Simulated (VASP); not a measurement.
All values below come from PBE GGA, VASP's PBE PAW potentials (set 64) (plane waves; VASP).

VASP ran on this input.

File KPOINTS:
```
Automatic mesh
0
Gamma
8 8 1
0 0 0
```

INCAR:
```
# general
SYSTEM   =  Fe(111) slab
PREC     =  Normal
ENCUT    =  400
LREAL    =  Auto
LASPH    =  .TRUE.

# electronic loop
EDIFF    =  1E-6
NELM     =  100
NELMIN   =  4
ALGO     =  Normal
LMAXMIX  =  4

# smearing
ISMEAR   =  1
SIGMA    =  0.1

# functional
GGA      =  PE

# spin
ISPIN    =  2
MAGMOM   =  18*2.5

# output
LWAVE    =  .FALSE.
LCHARG   =  .FALSE.
LORBIT   =  11
LVHAR    =  .TRUE.

# other
LDIPOL   =  .TRUE.
IDIPOL   =  3
DIPOL    =  0.5 0.5 0.5
```

**POSCAR**
```
Fe(111) slab
1
    4.0075009450     0.0000000000     0.0000000000
   -2.0037499788     3.4705977755     0.0000000000
    0.0000000000     0.0000000000    29.5349389453
Fe
18
Direct
  0.3333330000   0.6666670000   0.2667970454
  0.0000000000   0.0000000000   0.2937251397
  0.6666670000   0.3333330000   0.3168845436
  0.3333330000   0.6666670000   0.3466504865
  0.0000000000   0.0000000000   0.3752747950
  0.6666670000   0.3333330000   0.4037662044
  0.3333330000   0.6666670000   0.4309180253
  0.0000000000   0.0000000000   0.4589271067
  0.6666670000   0.3333330000   0.4861716679
  0.3333330000   0.6666670000   0.5138283321
  0.0000000000   0.0000000000   0.5410728933
  0.6666670000   0.3333330000   0.5690819747
  0.3333330000   0.6666670000   0.5962337956
  0.0000000000   0.0000000000   0.6247252050
  0.6666670000   0.3333330000   0.6533495135
  0.3333330000   0.6666670000   0.6831154564
  0.0000000000   0.0000000000   0.7062748603
  0.6666670000   0.3333330000   0.7332029546
```

POTCAR, in this order: Fe (PBE.64 set). Program: vasp_std. Read from the step before: WAVECAR.

Output

### OSZICAR
```
       N       E                     dE             d eps       ncg     rms          rms(c)
DAV:   1    -0.143657812047E+03   -0.14366E+03   -0.11091E-04  4701   0.102E-01    0.773E-02
DAV:   2    -0.143663318420E+03   -0.55064E-02   -0.16439E-02  6615   0.129E+00    0.920E-01
DAV:   3    -0.143657704939E+03    0.56135E-02   -0.13558E-02  6569   0.117E+00    0.611E-02
DAV:   4    -0.143657766249E+03   -0.61310E-04   -0.81952E-05  6198   0.103E-01    0.302E-02
DAV:   5    -0.143657771258E+03   -0.50092E-05   -0.24213E-05  5820   0.631E-02    0.288E-02
DAV:   6    -0.143657767749E+03    0.35087E-05   -0.90119E-06  4877   0.414E-02    0.330E-03
DAV:   7    -0.143657767949E+03   -0.20014E-06   -0.11353E-06  2567   0.948E-03
   1 F= -.14365777E+03 E0= -.14365897E+03  d E =0.359541E-02  mag=    41.7922
```

File OUTCAR:
```
------------------------ aborting loop because EDIFF is reached ----------------------------------------
  FORCE on cell =-STRESS in cart. coord.  units (eV):
  Direction    XX          YY          ZZ          XY          YZ          ZX
  --------------------------------------------------------------------------------------
  Total       -3.1923228     -3.1923231     -3.1468488     -0.0000005      0.0000000      0.0000000
  in kB      -12.4509757    -12.4509768    -12.2736141     -0.0000018      0.0000000      0.0000000
  external PRESSURE =     -12.3918556 kB  Pullay stress =       0.0000000 kB
  volume of cell :      410.78
      direct lattice vectors                 reciprocal lattice vectors
     4.007500945  0.000000000  0.000000000     0.249532068  0.144067365  0.000000000
    -2.003749979  3.470597775  0.000000000     0.000000000  0.288134801  0.000000000
     0.000000000  0.000000000 29.534938945     0.000000000  0.000000000  0.033858204
 POSITION                                       TOTAL-FORCE (eV/Angst)
 -----------------------------------------------------------------------------------
     -0.00000      2.31373      7.87983        -0.000000      0.000000      0.146868
      0.00000      0.00000      8.67515        -0.000000      0.000000      0.022677
      2.00375      1.15686      9.35917        -0.000000      0.000000     -0.015845
     -0.00000      2.31373     10.23830        -0.000000      0.000000      0.181443
      0.00000      0.00000     11.08372        -0.000000     -0.000000      0.073700
      2.00375      1.15686     11.92521        -0.000000      0.000000     -0.219964
     -0.00000      2.31373     12.72714        -0.000000      0.000000     -0.090167
      0.00000      0.00000     13.55438        -0.000000     -0.000000     -0.088271
      2.00375      1.15686     14.35905         0.000000     -0.000000      0.051752
     -0.00000      2.31373     15.17589        -0.000000      0.000000     -0.051752
      0.00000      0.00000     15.98055        -0.000000      0.000000      0.088271
      2.00375      1.15686     16.80780         0.000000     -0.000000      0.090167
     -0.00000      2.31373     17.60973         0.000000     -0.000000      0.219964
      0.00000      0.00000     18.45122        -0.000000      0.000000     -0.073700
      2.00375      1.15686     19.29664         0.000000     -0.000000     -0.181443
     -0.00000      2.31373     20.17577         0.000000     -0.000000      0.015845
      0.00000      0.00000     20.85978         0.000000     -0.000000     -0.022677
      2.00375      1.15686     21.65510         0.000000      0.000000     -0.146868
 -----------------------------------------------------------------------------------
    total drift:                               -0.000000      0.000000      0.000000
  FREE ENERGIE OF THE ION-ELECTRON SYSTEM (eV)
  ---------------------------------------------------
  free  energy   TOTEN  =      -143.6577679491 eV

  energy  without entropy=     -143.6613633627  energy(sigma->0) =     -143.65896642

 total charge

# of ion       s       p       d       tot
------------------------------------------
    1        0.466   0.291   6.211   6.968
    2        0.496   0.460   6.288   7.244
    3        0.478   0.497   6.207   7.182
    4        0.483   0.533   6.250   7.266
    5        0.484   0.525   6.242   7.251
    6        0.479   0.527   6.234   7.240
    7        0.485   0.538   6.238   7.261
    8        0.488   0.544   6.238   7.269
    9        0.489   0.546   6.239   7.274
   10        0.489   0.546   6.239   7.274
   11        0.488   0.544   6.238   7.269
   12        0.485   0.538   6.238   7.261
   13        0.479   0.527   6.234   7.240
   14        0.484   0.525   6.242   7.251
   15        0.483   0.533   6.250   7.266
   16        0.478   0.497   6.207   7.182
   17        0.496   0.460   6.288   7.244
   18        0.466   0.291   6.211   6.968
--------------------------------------------------
tot          8.695   8.922 112.293 129.910

 magnetization (x)

# of ion       s       p       d       tot
------------------------------------------
    1        0.009   0.004   2.810   2.824
    2       -0.010  -0.022   2.333   2.300
    3       -0.009  -0.044   2.522   2.468
    4       -0.015  -0.058   2.331   2.259
    5       -0.012  -0.056   2.345   2.278
    6       -0.015  -0.055   2.269   2.200
    7       -0.014  -0.056   2.158   2.088
    8       -0.013  -0.057   2.204   2.134
    9       -0.014  -0.057   2.195   2.125
   10       -0.014  -0.057   2.195   2.125
   11       -0.013  -0.057   2.204   2.134
   12       -0.014  -0.056   2.158   2.088
   13       -0.015  -0.055   2.269   2.200
   14       -0.012  -0.056   2.345   2.278
   15       -0.015  -0.058   2.331   2.259
   16       -0.009  -0.044   2.522   2.468
   17       -0.010  -0.022   2.333   2.300
   18        0.009   0.004   2.810   2.824
--------------------------------------------------
tot         -0.185  -0.802  42.337  41.350
```
(Selected blocks of OUTCAR.)

The run did not end as a converged relaxation.

The cell is a thin slab with vacuum, built from Fe (bcc): (111) face.
